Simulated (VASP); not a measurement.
# Y3SiPb (Pm-3m) in VASP: relaxation of cell and atoms with r2SCAN

Aim: the relaxation of cell and atoms of Y3SiPb with r2SCAN.

Everything below comes from runs of VASP 6.6.1. Logs are shortened: lines on timing, memory, paths and dates and some standing lists are left out, and cuts for length are marked.

## (1) The cell of the first run

The structure is cubic, space group Pm-3m (No. 221). The conventional cell has a = 5.280 Å, b = 5.280 Å, c = 5.280 Å, α = 90.00°, β = 90.00°, γ = 90.00°. Within 4.9 Å of Pb (site symmetry m-3m) lie 12 Y at 3.73 Å and 8 Si at 4.57 Å. Si (site symmetry m-3m) has 6 Y at 2.64 Å within 3.5 Å. Within 3.5 Å of Y (site symmetry 4/mmm) lie 2 Si at 2.64 Å.

## (2) Relaxation of cell and atoms, r2SCAN

Input file POSCAR:

```
Y3SiPb
1.0
    5.2800000000      0.0000000000      0.0000000000
    0.0000000000      5.2800000000      0.0000000000
    0.0000000000      0.0000000000      5.2800000000
Pb Si Y
1 1 3
Direct
    0.0000000000      0.0000000000      0.0000000000
    0.5000000000      0.5000000000      0.5000000000
    0.5000000000      0.5000000000      0.0000000000
    0.0000000000      0.5000000000      0.5000000000
    0.5000000000      0.0000000000      0.5000000000
```

Input file INCAR.step1:

```
SYSTEM = Y3SiPb
PREC = Accurate ; ENCUT = 600
ISMEAR = 1 ; SIGMA = 0.1
LREAL = .FALSE. ; LASPH = .TRUE.
NELM = 80 ; GGA = PE
ALGO = Normal ; EDIFF = 1E-4
LWAVE = .TRUE. ; LCHARG = .FALSE.
```

Input file INCAR.step2:

```
SYSTEM = Y3SiPb
PREC = Accurate ; ENCUT = 600
EDIFF = 1E-6 ; ISMEAR = 1
SIGMA = 0.1 ; LREAL = .FALSE.
LASPH = .TRUE. ; NELM = 80
ALGO = Normal ; ISIF = 3
LWAVE = .FALSE. ; LCHARG = .FALSE.
METAGGA = R2SCAN ; LMIXTAU = .TRUE.
IBRION = 2 ; NSW = 80
EDIFFG = -0.03 ; ISTART = 1
```

Input file KPOINTS:

```
Automatic mesh
0
G
  4 4 4
  0 0 0
```

Potentials or basis: VASP PAW PBE potentials, release 64 (Pb_d, Si, Y_sv).

Launch:

```sh
$ cat potpaw_PBE.64/Pb_d/POTCAR potpaw_PBE.64/Si/POTCAR potpaw_PBE.64/Y_sv/POTCAR > POTCAR
$ cp INCAR.step1 INCAR
$ mpirun -np 1 vasp_std > vasp.out
$ cp INCAR.step2 INCAR
$ mpirun -np 1 vasp_std > vasp.out
```

OUTCAR:

```text
SYSTEM = Y3SiPb
   PREC = Accurate
   ENCUT = 600
   EDIFF = 1E-6
   ISMEAR = 1
   LREAL = .FALSE.
   LASPH = .TRUE.
   NELM = 80
   ISIF = 3
   METAGGA = R2SCAN
   IBRION = 2
   NSW = 80
   EDIFFG = -0.03
   ISTART = 1

 ion  position               nearest neighbor table
   1  0.000  0.000  0.000-   3 3.73   4 3.73   5 3.73   4 3.73   5 3.73   3 3.73   4 3.73   4 3.73
                             3 3.73   5 3.73   5 3.73   3 3.73
   2  0.500  0.500  0.500-   3 2.64   4 2.64   5 2.64   3 2.64   5 2.64   4 2.64
   3  0.500  0.500  0.000-   2 2.64   2 2.64   4 3.73   5 3.73   1 3.73   4 3.73   5 3.73   1 3.73
                             5 3.73   5 3.73   1 3.73   4 3.73   4 3.73   1 3.73
   4  0.000  0.500  0.500-   2 2.64   2 2.64   3 3.73   5 3.73   1 3.73   3 3.73   1 3.73   5 3.73
                             1 3.73   1 3.73   3 3.73   5 3.73   3 3.73   5 3.73
   5  0.500  0.000  0.500-   2 2.64   2 2.64   3 3.73   4 3.73   1 3.73   3 3.73   1 3.73   3 3.73
                             4 3.73   3 3.73   1 3.73   4 3.73   1 3.73   4 3.73

  LATTYP: Found a simple cubic cell.
 ALAT       =     5.2800000000

  Lattice vectors:

 A1 = (   5.2800000000,   0.0000000000,   0.0000000000)
 A2 = (   0.0000000000,   5.2800000000,   0.0000000000)
 A3 = (   0.0000000000,   0.0000000000,   5.2800000000)

Analysis of symmetry for initial positions (statically):
=====================================================================
 Subroutine PRICEL returns:
 Original cell was already a primitive cell.

 Routine SETGRP: Setting up the symmetry group for a
 simple cubic supercell.

 Subroutine GETGRP returns: Found 48 space group operations
 (whereof 48 operations were pure point group operations)
 out of a pool of 48 trial point group operations.

The static configuration has the point symmetry O_h .

Analysis of symmetry for dynamics (positions and initial velocities):
=====================================================================
 Subroutine PRICEL returns:
 Original cell was already a primitive cell.

 Routine SETGRP: Setting up the symmetry group for a
 simple cubic supercell.

 Subroutine GETGRP returns: Found 48 space group operations
 (whereof 48 operations were pure point group operations)
 out of a pool of 48 trial point group operations.

The dynamic configuration has the point symmetry O_h .

 Subroutine INISYM returns: Found 48 space group operations
 (whereof 48 operations are pure point group operations),
 and found     1 'primitive' translations

----------------------------------------------------------------------------------------

                                     Primitive cell

  volume of cell :     147.1980

  direct lattice vectors                    reciprocal lattice vectors
     5.280000000  0.000000000  0.000000000     0.189393939  0.000000000  0.000000000
     0.000000000  5.280000000  0.000000000     0.000000000  0.189393939  0.000000000
     0.000000000  0.000000000  5.280000000     0.000000000  0.000000000  0.189393939

  length of vectors
     5.280000000  5.280000000  5.280000000     0.189393939  0.189393939  0.189393939

  position of ions in fractional coordinates (direct lattice)
     0.000000000  0.000000000  0.000000000
     0.500000000  0.500000000  0.500000000
     0.500000000  0.500000000  0.000000000
     0.000000000  0.500000000  0.500000000
     0.500000000  0.000000000  0.500000000

  ion indices of the primitive-cell ions
   primitive index   ion index
                 1           1
                 2           2
                 3           3
                 4           4
                 5           5

----------------------------------------------------------------------------------------

 KPOINTS: Automatic mesh

Automatic generation of k-mesh.
 Grid dimensions read from file:
 generate k-points for:    4    4    4

 Generating k-lattice:

  Cartesian coordinates                     Fractional coordinates (reciprocal lattice)
     0.047348485  0.000000000  0.000000000     0.250000000  0.000000000  0.000000000
     0.000000000  0.047348485  0.000000000     0.000000000  0.250000000  0.000000000
     0.000000000  0.000000000  0.047348485     0.000000000  0.000000000  0.250000000

  Length of vectors
     0.047348485  0.047348485  0.047348485

  Shift w.r.t. Gamma in fractional coordinates (k-lattice)
     0.000000000  0.000000000  0.000000000

 Subroutine IBZKPT returns following result:
 ===========================================

 Found     10 irreducible k-points:

 Following reciprocal coordinates:
            Coordinates               Weight
  0.000000  0.000000  0.000000      1.000000
  0.250000  0.000000  0.000000      6.000000
  0.500000  0.000000  0.000000      3.000000
  0.250000  0.250000  0.000000     12.000000
  0.500000  0.250000  0.000000     12.000000
  0.500000  0.500000  0.000000      3.000000
  0.250000  0.250000  0.250000      8.000000
  0.500000  0.250000  0.250000     12.000000
  0.500000  0.500000  0.250000      6.000000
  0.500000  0.500000  0.500000      1.000000
   k-points           NKPTS =     10   k-points in BZ     NKDIM =     10   number of bands    NBANDS=     30
   number of dos      NEDOS =    301   number of ions     NIONS =      5
   total plane-waves  NPLWV =  74088
   dimension x,y,z NGX =    42 NGY =   42 NGZ =   42
   dimension x,y,z NGXF=    84 NGYF=   84 NGZF=   84
   ions per type =               1   1   3
   NGX,Y,Z   is equivalent  to a cutoff of  13.22, 13.22, 13.22 a.u.
   NGXF,Y,Z  is equivalent  to a cutoff of  26.45, 26.45, 26.45 a.u.
 SYSTEM =  Y3SiPb
   PREC   = accura    normal or accurate (medium, high low for compatibility)
   ISTART =      1    job   : 0-new  1-cont  2-samecut
   ICHARG =      0    charge: 1-file 2-atom 10-const
   ISPIN  =      1    spin polarized calculation?
   LNONCOLLINEAR =      F non collinear calculations
   LSORBIT =      F    spin-orbit coupling
   LASPH  =      T    aspherical Exc in radial PAW
   ENCUT  =  600.0 eV  44.10 Ry    6.64 a.u.  10.55 10.55 10.55*2*pi/ulx,y,z
   NELM   =     80;   NELMIN=  2; NELMDL=  0     # of ELM steps
   EDIFF  = 0.1E-05   stopping-criterion for ELM
   LREAL  =      F    real-space projection
   EDIFFG = -.3E-01   stopping-criterion for IOM
   NSW    =     80    number of steps for IOM
   IBRION =      2    ionic relax: 0-MD 1-quasi-New 2-CG
   NFREE  =      1    steps in history (QN), initial steepest desc. (CG)
   ISIF   =      3    stress and relaxation
   ISYM   =      2    0-nonsym 1-usesym 2-fastsym
   POTIM  = 0.5000    time-step for ionic-motion
   TEBEG  =    0.0;   TEEND  =   0.0 temperature during run
   PSTRESS=    0.0 pullay stress
   NELECT =      51.0000    total number of electrons
   NUPDOWN=      -1.0000    fix difference up-down
   EMIN   =  10.00;   EMAX   =-10.00  energy-range for DOS
   EFERMI =   0.00;   METHOD = LEGACY
   ISMEAR =     1;   SIGMA  =   0.10  broadening in eV -4-tet -1-fermi 0-gaus
   EFERMI_NEDOS =   21; number of points for ismear=-14 and -15
   IALGO  =     38    algorithm
   IMIX   =      4    mixing-type and parameters
     AMIX     =   0.40;   BMIX     =  1.00
     AMIX_MAG =   1.60;   BMIX_MAG =  1.00
  volume/ion in A,a.u.               =      29.44       198.67
  Fermi-wavevector in a.u.,A,eV,Ry     =   1.149823  2.172850 17.988164  1.322093
  Thomas-Fermi vector in A             =   2.286490
   LORBIT       =      0    0 simple, 1 ext, 2 COOP (PROOUT), +10 PAW based schemes
   METAGGA = R2SCAN    functional components
   LHFCALC =     F    Hartree Fock is set to
   AEXX    =    0.0000 exact exchange contribution
   IVDW    =     0    specifies the selected vdW correction
   LEPSILON=     F    determine dielectric tensor
   LRPA    =     F    only Hartree local field effects (RPA)
 conjugate gradient relaxation of ions
 non-spin polarized calculation
 Methfessel and Paxton  Order N= 1 SIGMA  =   0.10
  energy-cutoff  :      600.00
  volume of cell :      147.20
 maximum number of plane-waves:      4945
   NGX = 21   NGY = 21   NGZ = 21

--------------------------------------- Ionic step        1  -------------------------------------------

 number of electron      51.0000007 magnetization

 Free energy of the ion-electron system (eV)
  ---------------------------------------------------
  ext. energy  EPLUGINS =         0.00000000
  ---------------------------------------------------
  free energy    TOTEN  =      -128.46099454 eV

  energy without entropy =     -128.45760232  energy(sigma->0) =     -128.45986380

------------------------ aborting loop because EDIFF is reached ----------------------------------------

  FORCE on cell =-STRESS in cart. coord.  units (eV):
  Direction    XX          YY          ZZ          XY          YZ          ZX
  --------------------------------------------------------------------------------------
  -------------------------------------------------------------------------------------
  Total        1.8454851      1.8454851      1.8454851      0.0000000      0.0000000      0.0000000
  in kB       20.0871983     20.0871983     20.0871983      0.0000000      0.0000000      0.0000000
  external PRESSURE =      20.0871983 kB  Pullay stress =       0.0000000 kB
[... 24 lines left out ...]
  energy  without entropy=     -128.4576023228  energy(sigma->0) =     -128.45986380

--------------------------------------- Ionic step        2  -------------------------------------------

 number of electron      51.0000004 magnetization

 E-fermi :   4.2228     XC(G=0):  -9.9226

 val. band max:        4.0031678930   @ k =   0.2500   0.0000   0.0000
 cond. band min:       4.2537240514   @ k =   0.5000   0.2500   0.0000
 fundamental gap:      0.2505561584
 Fermi energy:         4.2228137462

 k-point     1 :       0.0000    0.0000    0.0000
  band No.  band energies     occupation
      1     -40.5422      2.00000
      2     -40.5067      2.00000
      3     -40.5067      2.00000
      4     -20.0052      2.00000
      5     -20.0052      2.00000
      6     -20.0052      2.00000
[... 355 lines left out ...]
  energy  without entropy=     -128.4774543599  energy(sigma->0) =     -128.47938346

--------------------------------------- Ionic step        3  -------------------------------------------

 number of electron      51.0000008 magnetization

 Free energy of the ion-electron system (eV)
  ---------------------------------------------------
  ext. energy  EPLUGINS =         0.00000000
  ---------------------------------------------------
  free energy    TOTEN  =      -128.49044775 eV

  energy without entropy =     -128.48723851  energy(sigma->0) =     -128.48937800

 E-fermi :   4.3353     XC(G=0): -10.0088

 val. band max:        4.1209673752   @ k =   0.2500   0.0000   0.0000
 cond. band min:       4.3667348765   @ k =   0.5000   0.2500   0.0000
 fundamental gap:      0.2457675013
 Fermi energy:         4.3352797991

 k-point     1 :       0.0000    0.0000    0.0000
  band No.  band energies     occupation
      1     -40.3523      2.00000
      2     -40.3132      2.00000
      3     -40.3132      2.00000
      4     -19.8326      2.00000
      5     -19.8326      2.00000
      6     -19.8326      2.00000
[... 351 lines left out ...]
  FREE ENERGIE OF THE ION-ELECTRON SYSTEM (eV)
  ---------------------------------------------------
  free  energy   TOTEN  =      -128.4904477490 eV

  energy  without entropy=     -128.4872385146  energy(sigma->0) =     -128.48937800

 reached required accuracy - stopping structural energy minimisation
```

It took 17 min on 1 thread of Intel Xeon 8259CL, shared host; peak memory 0.33 GiB.

What came out:

```yaml
Free_energy: -128.4904 eV
Relaxed_volume: 30.42 Å³/atom
Relaxed_cell: a = 5.338 Å, b = 5.338 Å, c = 5.338 Å, α = 90.00°, β = 90.00°, γ = 90.00°
Space_group_after_relaxing_to_0.1_Å: Pm-3m (No. 221)
Energy_gained_by_relaxing: 5.9 meV/atom
Ionic_steps: 3
Pressure_after_relaxing: 0.0 GPa
Band_gap_on_the_k_mesh: zero (an odd number of electrons rules out a gap without spin polarisation)
```

The path:
```tsv
step	energy change (eV)	largest force (eV/Å)	pressure (GPa)	volume (Å³)
1	0.0000	0.0000	2.01	147.20
2	-0.0194	0.0000	-1.05	155.20
3	-0.0295	0.0000	0.02	152.12
```

Final structure:
```
Pb Si Y
1.0
     5.33820    0.00000    0.00000
     0.00000    5.33820    0.00000
     0.00000    0.00000    5.33820
Pb Si Y
1 1 3
Direct
  0.00000 0.00000 0.00000
  0.50000 0.50000 0.50000
  0.50000 0.50000 0.00000
  0.00000 0.50000 0.50000
  0.50000 0.00000 0.50000
```

Levels at points of the mesh, in eV from the Fermi level:
| k point | band 22 | band 23 | band 24 | band 25 | band 26 | band 27 | band 28 | band 29 |
| --- | --- | --- | --- | --- | --- | --- | --- | --- |
| (0.00, 0.00, 0.00) | -1.52 | -0.75 | -0.75 | -0.75 | -0.62 | -0.62 | 0.35 | 0.86 |
| (0.50, 0.00, 0.00) | -1.59 | -1.59 | -1.45 | -1.45 | -0.49 | 0.44 | 1.11 | 1.42 |
| (0.50, 0.50, 0.00) | -2.08 | -1.73 | -1.73 | -1.43 | 0.50 | 0.50 | 1.29 | 1.44 |
| (0.50, 0.50, 0.50) | -3.91 | -1.85 | -1.85 | -1.85 | 1.10 | 1.10 | 1.10 | 1.51 |

Caveat: the PAW data sets were made with another functional, which shifts forces and pressure a little; spin-orbit coupling is left out, which moves the levels of the heavy elements.
